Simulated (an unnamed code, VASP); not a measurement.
# CaO in two plane-wave programs

Aim: how closely do two programs agree when they are given the same cell, functional and k mesh? The cell is taken from a series of runs on this material, whose earlier steps may have relaxed, scaled, displaced or heated it; both programs get it as it stands.

Method: plane waves, with VASP 6.6.1 beside it; HSE06, in the unnamed code.

## 1. The structure

The structure is cubic, space group Fm-3m (No. 225). The conventional cell has a = 4.669 Å, b = 4.669 Å, c = 4.669 Å, α = 90.00°, β = 90.00°, γ = 90.00°. Nearest to Ca lie 6 O at 2.33 Å. Nearest to O lie 6 Ca at 2.33 Å. Farther neighbours and most contacts between anions are not listed.

Structure file:

```cif
data_structure
_symmetry_space_group_name_H-M 'P 1'
_symmetry_Int_Tables_number 1
_cell_length_a 3.3018
_cell_length_b 3.3018
_cell_length_c 3.3018
_cell_angle_alpha 60.000
_cell_angle_beta 60.000
_cell_angle_gamma 60.000
_cell_volume 25.45
loop_
_atom_site_label
_atom_site_type_symbol
_atom_site_fract_x
_atom_site_fract_y
_atom_site_fract_z
_atom_site_occupancy
Ca1 Ca 0.00000 0.00000 0.00000 1
O2 O 0.50000 0.50000 0.50000 1
```

## 2. VASP: single point, HSE06

With cell and atoms fixed, the geometry can't cause a difference; cores, projectors, grids and the points listed under the comparison can.

Lines of VASP's logs that name or quote its potential files are left out.

The run reads the wave functions of an earlier VASP run, which isn't shown here.

INCAR reads:

```
SYSTEM = CaO
PREC = Accurate
ENCUT = 520
EDIFF = 1E-06
NELM = 100
ISMEAR = -1
SIGMA = 0.02
LREAL = .FALSE.
ALGO = Normal
LHFCALC = .TRUE.
AEXX = 0.25
GGA = PE
HFSCREEN = 0.208
LASPH = .TRUE.
NBANDS = 14
PRECFOCK = Fast
LORBIT = 11
LWAVE = .FALSE.
LCHARG = .FALSE.
KPAR = 8
ISIF = 2
```

POSCAR reads:

```
CaO
1.0
    0.0000000000      2.3347267029      2.3347267029
    2.3347267029      0.0000000000      2.3347267029
    2.3347267029      2.3347267029      0.0000000000
Ca O
1 1
Direct
    0.0000000000      0.0000000000      0.0000000000
    0.5000000000      0.5000000000      0.5000000000
```

KPOINTS reads:

```
Automatic mesh
0
Gamma
7 7 7
0 0 0
```

Potentials, in the order of the species: Ca_sv and O (PBE family, release 64).

Launch:

```
mpirun -np 8 vasp_std
```

Numbers of over 12 decimals in the logs are rounded to 6 here.

What it wrote:

```text
[banner, memory and clock lines left out]
running    8 mpi-ranks, on    1 nodes
 distrk:  each k-point on    1 cores,    8 groups
 distr:  one band on    1 cores,    1 groups

 POSCAR found type information on POSCAR CaO
 POSCAR found :  2 types and       2 ions
|                                                                             |
|           W    W    AA    RRRRR   N    N  II  N    N   GGGG   !!!           |
|           W    W   A  A   R    R  NN   N  II  NN   N  G    G  !!!           |
|           W    W  A    A  R    R  N N  N  II  N N  N  G       !!!           |
|           W WW W  AAAAAA  RRRRR   N  N N  II  N  N N  G  GGG   !            |
|           WW  WW  A    A  R   R   N   NN  II  N   NN  G    G                |
|           W    W  A    A  R    R  N    N  II  N    N   GGGG   !!!           |
|                                                                             |
|     For optimal performance we recommend to set                             |
|       NCORE = 2 up to number-of-cores-per-socket                            |
|     NCORE specifies how many cores store one orbital (NPAR=cpu/NCORE).      |
|     This setting can greatly improve the performance of VASP for DFT.       |
|     The default, NCORE=1 might be grossly inefficient on modern             |
|     multi-core architectures or massively parallel machines. Do your        |
|     Unfortunately you need to use the default for GW and RPA                |
|     calculations (for HF NCORE is supported but not extensively tested      |
|     yet).                                                                   |
|                                                                             |

 LDA part: xc-table for (Slater+PW92), standard interpolation
 found WAVECAR, reading the header
 POSCAR, INCAR and KPOINTS ok, starting setup
 FFT: planning ... GRIDC
 FFT: planning ... GRID_SOFT
 FFT: planning ... GRID
 reading WAVECAR
 the WAVECAR file was read successfully
 initial charge from wavefunction
 entering main loop
       N       E                     dE             d eps       ncg     rms          rms(c)
DAV:   1    -0.148003201716E+02   -0.14800E+02   -0.23341E-01   560   0.636E+00    0.554E-01
DAV:   2    -0.147947337014E+02    0.55865E-02   -0.29431E-02   656   0.209E+00    0.292E-01
DAV:   3    -0.147942594531E+02    0.47425E-03   -0.41625E-03   614   0.749E-01    0.236E-01
DAV:   4    -0.147937174677E+02    0.54199E-03   -0.67210E-04   732   0.264E-01    0.123E-01
DAV:   5    -0.147935665609E+02    0.15091E-03   -0.27252E-04   614   0.140E-01    0.564E-02
DAV:   6    -0.147935202372E+02    0.46324E-04   -0.20154E-05   690   0.626E-02    0.332E-02
DAV:   7    -0.147935053572E+02    0.14880E-04   -0.65582E-06   740   0.333E-02    0.212E-02
DAV:   8    -0.147935017651E+02    0.35921E-05   -0.24868E-06   662   0.179E-02    0.126E-02
DAV:   9    -0.147935008489E+02    0.91623E-06   -0.88239E-07   286   0.100E-02
   1 F= -.14793501E+02 E0= -.14793501E+02  d E =-.587450E-12
```

Parts of OUTCAR (step 2):

```text
ion  position               nearest neighbor table
   1  0.000  0.000  0.000-   2 2.33   2 2.33   2 2.33   2 2.33   2 2.33   2 2.33
   2  0.500  0.500  0.500-   1 2.33   1 2.33   1 2.33   1 2.33   1 2.33   1 2.33

  LATTYP: Found a face centered cubic cell.
 ALAT       =     4.6694534058

 Subroutine GETGRP returns: Found 48 space group operations
 (whereof 48 operations were pure point group operations)

The static configuration has the point symmetry O_h .

 Found     20 irreducible k-points:

   k-points           NKPTS =     20   k-points in BZ     NKDIM =    343   number of bands    NBANDS=     14

   dimension x,y,z NGX =    28 NGY =   28 NGZ =   28
   dimension x,y,z NGXF=    56 NGYF=   56 NGZF=   56

   ENCUT  =  520.0 eV  38.22 Ry    6.18 a.u.   6.14  6.14  6.14*2*pi/ulx,y,z

   NELECT =      16.0000    total number of electrons

 k-points in reciprocal lattice and weights: Automatic mesh
   0.00000000  0.00000000  0.00000000       0.003
   0.14285714  0.00000000  0.00000000       0.023
   0.28571429  0.00000000  0.00000000       0.023
   0.42857143  0.00000000  0.00000000       0.023
   0.14285714  0.14285714  0.00000000       0.017
   0.28571429  0.14285714  0.00000000       0.070
   0.42857143  0.14285714  0.00000000       0.070
  -0.42857143  0.14285714  0.00000000       0.070
  -0.28571429  0.14285714  0.00000000       0.070
[...]
-0.42857143  0.42857143  0.14285714       0.070
  -0.28571429  0.42857143  0.14285714       0.070

  exchange ACFDT corr.  =         0.00000000  see jH, gK, PRB 81, 115126

 average (electrostatic) potential at core
       1 -38.0961       2 -63.3409

 E-fermi :   2.2524

 k-point     1 :       0.0000    0.0000    0.0000
  band No.  band energies     occupation
    ...
      4     -17.2573      2.00000
      5     -15.4331      2.00000
      6       1.7843      2.00000
      7       1.7843      2.00000
      8       1.7844      2.00000
      9       8.8044      0.00000
     10      10.1980      0.00000
     11      10.1981      0.00000
     12      10.1981      0.00000
     13      11.9820      0.00000
    ...

 k-point     2 :       0.1429    0.0000    0.0000
  band No.  band energies     occupation
    ...
      4     -17.2691      2.00000
      5     -14.9013      2.00000
      6       1.0539      2.00000
      7       1.4631      2.00000
      8       1.4631      2.00000
      9       9.7117      0.00000
     10      10.1379      0.00000
     11      10.6164      0.00000
     12      10.6164      0.00000
     13      12.5709      0.00000
    ...

 k-point     3 :       0.2857    0.0000    0.0000
  band No.  band energies     occupation
    ...
      4     -17.2953      2.00000
      5     -14.1109      2.00000
      6      -0.2588      2.00000
      7       0.8301      2.00000
      8       0.8302      2.00000
      9      10.3180      0.00000
     10      11.5519      0.00000
     11      11.6814      0.00000
     12      11.6814      0.00000
     13      13.9199      0.00000
    ...

  Total        1.9348307      1.9348307      1.9348307      0.0000000      0.0000000      0.0000000
  in kB      121.7910608    121.7910608    121.7910608      0.0000000      0.0000000      0.0000000
  external PRESSURE =     121.7910608 kB  Pullay stress =       0.0000000 kB

  energy-cutoff  :      520.00
  volume of cell :       25.45
      direct lattice vectors                 reciprocal lattice vectors
     0.000000000  2.334726703  2.334726703    -0.214157828  0.214157828  0.214157828
     2.334726703  0.000000000  2.334726703     0.214157828 -0.214157828  0.214157828
     2.334726703  2.334726703  0.000000000     0.214157828  0.214157828 -0.214157828

 POSITION                                       TOTAL-FORCE (eV/Angst)
 -----------------------------------------------------------------------------------
      0.00000      0.00000      0.00000         0.000000      0.000000      0.000000
      2.33473      2.33473      2.33473         0.000000      0.000000     -0.000000
 -----------------------------------------------------------------------------------
    total drift:                                0.000000     -0.000000     -0.000000

  FREE ENERGIE OF THE ION-ELECTRON SYSTEM (eV)
  ---------------------------------------------------
  free  energy   TOTEN  =       -14.7935008489 eV

  energy  without entropy=      -14.7935008489  energy(sigma->0) =      -14.79350085

 total charge
# of ion       s       p       d       tot
------------------------------------------
    1        2.045   5.904   0.305   8.253
    2        1.556   3.525   0.000   5.081
--------------------------------------------------
tot          3.600   9.429   0.305  13.334

[... 3 further parts left out ...]
```

The run ends at a pressure of 12.18 GPa.

## 3. The unnamed code: single point, HSE06

The unnamed code runs on its PAW soft_1 files.

The same cell, functional, mesh and smearing now go to the unnamed code.

input.yaml reads:

```yaml
crystal:
  lattice:
    - [0.0, 2.3347267029, 2.3347267029]
    - [2.3347267029, 0.0, 2.3347267029]
    - [2.3347267029, 2.3347267029, 0.0]
  atoms:
    - { symbol: Ca, position: [0.0, 0.0, 0.0] }
    - { symbol: O, position: [0.5, 0.5, 0.5] }
kpoints:
  mp_grid: { grid: [7, 7, 7] }
scf:
  occupations: { method: fermi_dirac, width: 0.02 }
hamiltonian:
  xc: hse06
  pseudopotentials: { kind: paw, paw: { folder: soft_1 } }
basis:
  ecutwfc: 600
output:
  forces: true
  stress: true
```

Launch:

```
dft run input.yaml --threads 8 --pin off --max-ram 18432MiB --backend cpu --events-out ev --progress --plain --runs-dir out
```

What it wrote:

```text
Warning: output.stress: scf.convergence.dr2_threshold = 1e-7 eV (the SCF's general default) is looser than the 2e-10 eV advised for a printed stress (1e-10 eV for each atom of the cell: 2). What an SCF threshold leaves in a stress goes as its square root, and in the free energy as the threshold itself, and one threshold admits the most on a small cell: [figures from the program's tests cut] Set scf.convergence.dr2_threshold to 2e-10 eV or tighter. The threshold is an SCF's pass mark: one that does not reach it within its budget of iterations ends unconverged, or closes short of it on a stop that the run arms, and scf.convergence.dr2_threshold's page says what that costs each kind of run
Warning: output.stress: scf.exx.energy_threshold = 1e-6 eV is looser than the 2e-8 eV advised for a stress under a hybrid functional (1e-8 eV for each atom of the cell: 2). Every SCF of the exchange loop can meet its threshold on dr2 while the loop round them stops early: no threshold on dr2 bounds what that leaves in the stress. Set scf.exx.energy_threshold to 2e-8 eV or tighter. The threshold is the loop's pass mark: a loop that does not reach it within its budget of cycles ends unconverged, and scf.exx.energy_threshold's page has the law
Engine: dft, aarch64-unknown-linux-gnu
Pseudopotentials: kind: paw
Pseudopotential: Ca, paw, valence charge 10, recommended cutoff 420 eV (normal), soft_1/Ca.paw
Pseudopotential: O, paw, valence charge 6, recommended cutoff 420 eV (normal), soft_1/O.paw
Functional definition: HSE06
  parameter a = 0.25
  parameter omega = 0.11/bohr
  exchange = pbe_x - a*pbe_x_sr(omega) + a*exact_x_sr(omega)
  correlation = pbe_c
Crystal: 2 atoms, lattice volume = 25.453 Å³
Basis set: ecut = 600 eV, 869 PW (Γ), exchange–correlation on 54×54×54 points (8 copies of the dense FFT grid, shifted against one another)
Bands: 12, of which v1, the nominal top of the filled ones, is band 8 counted from 1 (7 counted from 0)
Symmetry: 48 space group operations
Space group: Fm-3m (ITA 225), of the structure as read, at distance tolerance 2.9e-5 Å
k-points: 20 of 343
Non-local potential: Ca, projectors of the file, l = 0: 3, l = 1: 2, l = 2: 2
Non-local potential: O, projectors of the file, l = 0: 2, l = 1: 2, l = 2: 1
PAW form: soft (Blöchl's): semilocal exchange-correlation on the pseudo side does not see the compensation charge
PAW frozen core: Ca, regenerated for the run's functional, and the local potential with it (the file was generated under x = pbe(κ = 0.804, μ = 0.219515), c = pbe(β = 0.066725))
PAW frozen core: O, regenerated for the run's functional, and the local potential with it (the file was generated under x = pbe(κ = 0.804, μ = 0.219515), c = pbe(β = 0.066725))
PAW one-centre angular grid: Ca, 110 points (default); XC on 64 Gauss nodes
PAW one-centre angular grid: O, 110 points (default); XC on 96 Gauss nodes
Initial density: superposition of atomic densities (chi_scale 0.1, normalization cell, long waves kept (reshape's long-wave potential 0.00 eV rms))
Initial wavefunctions: pseudopotential atomic-orbital guess
Functional: x = pbe(κ = 0.804, μ = 0.219515), c = pbe(β = 0.066725), warm-up for x = pbe(κ = 0.804, μ = 0.219515) + 0.25 (exact − pbe) at short range (hse, ω = 0.207870 Å⁻¹), c = pbe(β = 0.066725); HSE06 as pw.x's `hse` composes it (authors' and Libxc's form: `xc: wpbeh`)
SCF iter   1: F=—  HF=-2388.126327 eV  |F-HF|=—  |Δ(HF+E_count)|=         —  Δρ=9.67e-2  dr2=2.17e0  ethr=1.00e-1  ⟨swp⟩=6.5  Hψ=911  notcnv=0
preconditioner: auto → none  [insulator: Δε(μ)=2.800 eV  Ē_g=18.076 eV  σ=0.020 eV  W_gap=1.00  n_scr=8 (ndim 8)  ℏωp=27.5 eV  f_vac=0.000  D(μ)=0.00/eV (n_scr^D=0)]
iter 2 solved again at ethr=6.73e-4 eV; its pass at ethr=1.36e-2 eV (dr2=1.08e-1 eV) is discarded
SCF iter   2: F=—  HF=-2387.592185 eV  |F-HF|=—  |Δ(HF+E_count)|=   5.34e-1  Δρ=2.13e-2  dr2=1.09e-1  ethr=6.73e-4  ⟨swp⟩=3.4  Hψ=1220  notcnv=0  defer=6
SCF iter   3: F=—  HF=-2387.613637 eV  |F-HF|=—  |Δ(HF+E_count)|=   2.15e-2  Δρ=1.06e-2  dr2=2.46e-2  ethr=6.73e-4  ⟨swp⟩=2.2  Hψ=487  notcnv=0  defer=5
SCF iter   4: F=-2387.629070 eV  HF=-2387.628997 eV  |F-HF|=7.35e-5  |Δ(HF+E_count)|=   1.54e-2  Δρ=1.13e-3  dr2=1.66e-4  ethr=1.53e-4  ⟨swp⟩=4.6  Hψ=660  notcnv=0  defer=9
SCF 1 stopped early in 4 iterations: F = -2387.629070 eV  dr2 = 1.66e-4
  greatest PAW one-centre occupation: 0.995 electrons in one spin orbital (limit 2), on the Ca atom at site 0 (counted from 0), in its partial waves of l = 0
Initial density: handed on by an earlier stage of this run
Initial wavefunctions: those handed on with the density
Functional: x = pbe(κ = 0.804, μ = 0.219515) + 0.25 (exact − pbe) at short range (hse, ω = 0.207870 Å⁻¹), c = pbe(β = 0.066725); HSE06 as pw.x's `hse` composes it (authors' and Libxc's form: `xc: wpbeh`)
Exchange kernel: α = 0.2500, screened, ω = 0.2079 Å⁻¹, Wigner–Seitz truncation, v(0) = 1046.4240 eV·Å³, q-mesh 7×7×7, nearest image of the exchange supercell L = 23.11 Å, pair-density grid 18×18×18, without the augmentation charges, whose exchange is taken in its separable form by FFT convolution over the k-point mesh (sized by the pseudopotential files, 24×24×24 at the most), smooth part of the exact exchange by density-matrix convolution
Frozen-core exchange: fock
SCF iter   1: F=—  HF=-2388.246931 eV  |F-HF|=—  |Δ(HF+E_count)|=         —  Δρ=9.24e-3  dr2=3.47e-2  ethr=1.04e-5  ⟨swp⟩=6.7  Hψ=1093  notcnv=0
preconditioner: auto → none  [insulator: Δε(μ)=5.577 eV  Ē_g=21.289 eV  σ=0.020 eV  W_gap=1.00  n_scr=8 (ndim 8)  ℏωp=27.5 eV  f_vac=0.000  D(μ)=0.00/eV (n_scr^D=0)]
SCF iter   2: F=—  HF=-2388.236953 eV  |F-HF|=—  |Δ(HF+E_count)|=   9.98e-3  Δρ=3.49e-3  dr2=2.87e-3  ethr=1.04e-5  ⟨swp⟩=4.8  Hψ=866  notcnv=0
SCF iter   3: F=—  HF=-2388.242874 eV  |F-HF|=—  |Δ(HF+E_count)|=   5.92e-3  Δρ=7.76e-4  dr2=5.91e-5  ethr=1.04e-5  ⟨swp⟩=4.2  Hψ=703  notcnv=0  defer=1
SCF iter   4: F=—  HF=-2388.242930 eV  |F-HF|=—  |Δ(HF+E_count)|=   5.66e-5  Δρ=3.69e-4  dr2=2.63e-5  ethr=3.43e-7  ⟨swp⟩=4.0  Hψ=607  notcnv=0  defer=2
SCF iter   5: F=-2388.242923 eV  HF=-2388.242923 eV  |F-HF|=9.40e-8  |Δ(HF+E_count)|=   7.22e-6  Δρ=3.61e-5  dr2=5.11e-7  ethr=1.63e-7  ⟨swp⟩=3.3  Hψ=468  notcnv=0
SCF 2 stopped early in 5 iterations: F = -2388.242923 eV  dr2 = 5.11e-7
  greatest PAW one-centre occupation: 0.996 electrons in one spin orbital (limit 2), on the Ca atom at site 0 (counted from 0), in its partial waves of l = 0
hybrid outer 1: dexx = +7.761e-3 eV, tail = 8.67e-6 eV
Exchange kernel: α = 0.2500, screened, ω = 0.2079 Å⁻¹, Wigner–Seitz truncation, v(0) = 1046.4240 eV·Å³, q-mesh 7×7×7, nearest image of the exchange supercell L = 23.11 Å, pair-density grid 18×18×18, without the augmentation charges, whose exchange is taken in its separable form by FFT convolution over the k-point mesh (sized by the pseudopotential files, 24×24×24 at the most), smooth part of the exact exchange by density-matrix convolution
Frozen-core exchange: fock
SCF iter   1: F=—  HF=-2388.242910 eV  |F-HF|=—  |Δ(HF+E_count)|=         —  Δρ=3.99e-5  dr2=1.48e-7  ethr=2.71e-7  ⟨swp⟩=5.5  Hψ=681  notcnv=0
preconditioner: auto → none  [insulator: Δε(μ)=5.397 eV  Ē_g=21.225 eV  σ=0.020 eV  W_gap=1.00  n_scr=8 (ndim 8)  ℏωp=27.5 eV  f_vac=0.000  D(μ)=0.00/eV (n_scr^D=0)]
SCF iter   2: F=—  HF=-2388.242910 eV  |F-HF|=—  |Δ(HF+E_count)|=   6.74e-8  Δρ=1.78e-5  dr2=4.23e-8  ethr=8.40e-10  ⟨swp⟩=3.9  Hψ=613  notcnv=0
SCF iter   3: F=-2388.242910 eV  HF=-2388.242910 eV  |F-HF|=2.14e-9  |Δ(HF+E_count)|=   5.01e-9  Δρ=4.73e-6  dr2=7.44e-9  ethr=1.80e-10  ⟨swp⟩=3.5  Hψ=484  notcnv=0
SCF 3 converged in 3 iterations: F = -2388.242910 eV  dr2 = 7.44e-9
  Residual-converged pass: ⟨swp⟩=3.0  Hψ=531  notcnv=0  max |occ|·‖R‖ = 2.1e-6 eV (tolerance 2.4e-6 eV)  dr2=7.78e-9  dr2_onsite=3.25e-10  max |Δocc| = 0.0e0
hybrid outer 2: dexx = +9.517e-8 eV, tail = 1.70e-8 eV, Δε = 1.56e-3 eV (about 8.33e-5 eV left of the loop's levels)
hybrid SCF converged: 2 outer / 8 inner (+4 warm-up), last move |dexx| = 9.52e-8 eV, tail = 1.70e-8 eV
Stability not checked: this state was not tested for a lower state beside it, because the functional holds exact exchange (a hybrid, or Hartree-Fock), whose exchange loop this test does not read (fock_operator; see scf.lower_state_search)
Free energy (F): -2388.242910 eV
Frozen-core exchange: fock
Harris-Foulkes:  -2388.242910 eV  (|F-HF|=2.14e-9)
Internal energy: -2388.242910 eV  (E = F + TS)
E sigma→0 (E₀):  -2388.242910 eV
Fermi energy:    10.308398 eV
--- Per-component energies (eV) ---
  E_band       = -114.964944
  E_kinetic    = 429.696636
  E_local      = -845.307931  (includes V_loc(G=0)·N_el)
  E_nonlocal   = 141.236992
  E_hartree    = 281.052613
  E_xc         = -162.260150
  E_vxc        = -202.012338  (∫ρ·V_xc dr)
  E_exx        = -48.607949  (= α·E_x^exact, valence–valence)
  E_paw        = -1020.806290  (= ΣΔE_a)
  E_vpaw       = -103.468552  (= ΣTr[D̂ρ^β])
  E_aug_tail   = 0.000187  (compensation charges beyond the density's cutoff)
  E_ewald      = -1163.068131
  E_core_change = -0.178885  (= ΣΔE_core)
  E_smearing   = -0.000000  (= −TS)
  E_closure    = -0.000003  (closes the sum)
  Σ components = -2388.242910   (vs F -2388.242910, Δ=4.55e-13)
--- Forces (eV/Å), atoms counted from 1 ---
  atom   1  Ca     0.00000000     0.00000000    -0.00000000
  atom   2  O      0.00000000     0.00000000    -0.00000000
  max |Σ_I F_I| component: 1.62e-29 eV/Å
--- Stress (GPa, compression-positive) ---
       11.115003      -0.000000       0.000000
       -0.000000      11.115003       0.000000
        0.000000       0.000000      11.115003
  P = ⅓ Tr σ = 11.1150 GPa (111.150 kbar)
--- Band table (eV; the first three rows and the last of 20) ---
  k-point 0: bands = ["-32.2152", "-11.4268", "-11.4268", "-11.4268", "-9.5759", "7.6168", "7.6168", "7.6168", "14.6661"]
  k-point 1: bands = ["-32.1862", "-11.9386", "-11.4384", "-11.4384", "-9.0529", "6.8923", "7.2986", "7.2986", "15.5685"]
  k-point 2: bands = ["-32.1205", "-12.6907", "-11.4641", "-11.4641", "-8.2709", "5.5887", "6.6711", "6.6711", "16.1535"]
  k-point 19: bands = ["-32.0156", "-12.3781", "-12.0501", "-11.7802", "-8.5531", "5.9645", "6.4136", "6.5447", "15.5987"]
  guard bands above this table: 3 of the run's 12 bands. The solve was not asked for them (output.publish_guard_bands: true or output.eigenvalues: true publishes all)
```

Together with a second run for the bands (not shown), it took 2.7 min on 8 threads of Arm Neoverse V1, shared host.

The run ends at a pressure of 11.12 GPa.

## 4. Comparison

Known differences besides the potentials themselves: exact exchange at q = 0 is treated differently, which shows on coarse meshes; VASP keeps PBE cores, the unnamed code makes them for the functional; the cutoff is 600 eV in the unnamed code and 520 eV in VASP; VASP takes a coarser grid for exact exchange (PRECFOCK = Fast). Total energies have different zeros and are not compared.

The two programs side by side:

```
              quantity  unnamed  VASP  difference
        pressure (GPa)   11.12  12.18       -1.06
gap on the k mesh (eV)   5.397  5.377      +0.020
```

A gap on the mesh is an upper bound, since the band edges may lie between its points.

## 5. What came out

```yaml
difference_in_pressure_single_point_hse06: -1.1 GPa
```

In words: The difference in pressure is -1.1 GPa (single point, HSE06), beyond the 1 GPa picked in this series as the mark of a large difference. What causes the difference of the single point, HSE06 pair stays open here. How closely two codes agree says nothing of how well the functional describes the real material.

[Lines on the potential files, build, host, timing and source positions are cut from VASP's logs without a mark.]

[Logs are printed without paths, hosts, clocks, repeated set-up lines and the standing remarks that a program may print on its own settings, such as how far it seeks lower states.]

[Hosts, paths, dates, database ids (printed as entryN), source tags and the programs' standing remarks are cut or masked in the printed files.]

[VASP runs that did not converge can be left out without a line of their own.]
